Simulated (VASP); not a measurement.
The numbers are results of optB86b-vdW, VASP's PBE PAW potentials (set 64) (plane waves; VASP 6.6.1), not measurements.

The input files of a VASP run:

INCAR:
```
AGGAC = 0.0
ALGO = Normal
EDIFF = 1E-7
ENCUT = 520
GGA = MK
ICHARG = 11
ISMEAR = 0
LASPH = .TRUE.
LCHARG = .FALSE.
LMAXMIX = 6
LORBIT = 11
LREAL = .FALSE.
LUSE_VDW = .TRUE.
LWAVE = .FALSE.
NELM = 100
PARAM1 = 0.1234
PARAM2 = 1.0
PREC = Accurate
SIGMA = 0.05
SYSTEM = GdN
```

### POSCAR
```
GdN
1
    0.0000000000     2.4762656973     2.4762656973
    2.4762656973     0.0000000000     2.4762656973
    2.4762656973     2.4762656973     0.0000000000
Gd N
1 1
Direct
  0.0000000000   0.0000000000   0.0000000000
  0.5000000000   0.5000000000   0.5000000000
```

File KPOINTS:
```
k-points along high-symmetry lines
15
Line-mode
Reciprocal
  0.000000   0.000000   0.000000 ! GAMMA
  0.500000   0.000000   0.500000 ! X

  0.500000   0.000000   0.500000 ! X
  0.625000   0.250000   0.625000 ! U

  0.375000   0.375000   0.750000 ! K
  0.000000   0.000000   0.000000 ! GAMMA

  0.000000   0.000000   0.000000 ! GAMMA
  0.500000   0.500000   0.500000 ! L

  0.500000   0.500000   0.500000 ! L
  0.500000   0.250000   0.750000 ! W

  0.500000   0.250000   0.750000 ! W
  0.500000   0.000000   0.500000 ! X
```

POTCAR, in this order: Gd_3 N (PBE.64 set). Program: vasp_std. Read from the step before: CHGCAR.

Output of the run:

### OSZICAR
```
       N       E                     dE             d eps       ncg     rms          rms(c)
DAV:   1     0.453003273950E+02    0.45300E+02   -0.68938E+03  1980   0.118E+03
DAV:   2    -0.722484756147E+01   -0.52525E+02   -0.48738E+02  2489   0.231E+02
DAV:   3    -0.100930053887E+02   -0.28682E+01   -0.26978E+01  2755   0.392E+01
DAV:   4    -0.101708009502E+02   -0.77796E-01   -0.65493E-01  2701   0.449E+00
DAV:   5    -0.101732054395E+02   -0.24045E-02   -0.23922E-02  2643   0.661E-01
DAV:   6    -0.101733138458E+02   -0.10841E-03   -0.10836E-03  2640   0.778E-02
DAV:   7    -0.101733149316E+02   -0.10858E-05   -0.10853E-05  2646   0.105E-02
DAV:   8    -0.101733149587E+02   -0.27123E-07   -0.27527E-07  2294   0.145E-03
   1 F= -.10173315E+02 E0= -.10171116E+02  d E =-.439836E-02
```

### OUTCAR
```
 val. band max:        3.9917309550   @ k =   0.0000   0.0000   0.0000

 cond. band min:       4.0046763578   @ k =   0.5089   0.0179   0.5089



 k-point     1 :       0.0000    0.0000    0.0000
  band No.  band energies     occupation
      1     -15.7132      2.00000
      2     -15.7132      2.00000
      3     -15.7132      2.00000
      4      -8.8588      2.00000
      5       3.9917      1.14552
      6       3.9917      1.14552
      7       3.9917      1.14551
      8       6.9922      0.00000
      9       6.9922      0.00000
     10       6.9922      0.00000
     11       7.8584      0.00000

 k-point     2 :       0.0357    0.0000    0.0357
  band No.  band energies     occupation
      1     -15.7343      2.00000
      2     -15.7182      2.00000
      3     -15.7182      2.00000
      4      -8.8229      2.00000
      5       3.7957      2.00000
      6       3.9614      1.70227
      7       3.9614      1.70227
      8       6.9259      0.00000
      9       7.0819      0.00000
     10       7.0819      0.00000
     11       7.9607      0.00000

 k-point     3 :       0.0714    0.0000    0.0714
  band No.  band energies     occupation
      1     -15.7948      2.00000
      2     -15.7331      2.00000
      3     -15.7331      2.00000
      4      -8.7212      2.00000
      5       3.3212      2.00000
      6       3.8832      1.99886
      7       3.8832      1.99886
      8       6.7400      0.00000
      9       7.3365      0.00000
     10       7.3365      0.00000
     11       8.1626      0.00000

 k-point     4 :       0.1071    0.0000    0.1071
  band No.  band energies     occupation
      1     -15.8866      2.00000
      2     -15.7571      2.00000
      3     -15.7571      2.00000
      4      -8.5714      2.00000
      5       2.7536      2.00000
      6       3.7844      2.00000
      7       3.7844      2.00000
      8       6.4661      0.00000
      9       7.7232      0.00000
     10       7.7232      0.00000
...
```

The 4f electrons are frozen in the core of the lanthanide potential, so 4f levels, which can set the real gap, and their magnetism are missing. The density is held fixed in this step, so its total energy and stress have no physical meaning.

The compound is GdN in the rock salt structure. It was relaxed first.
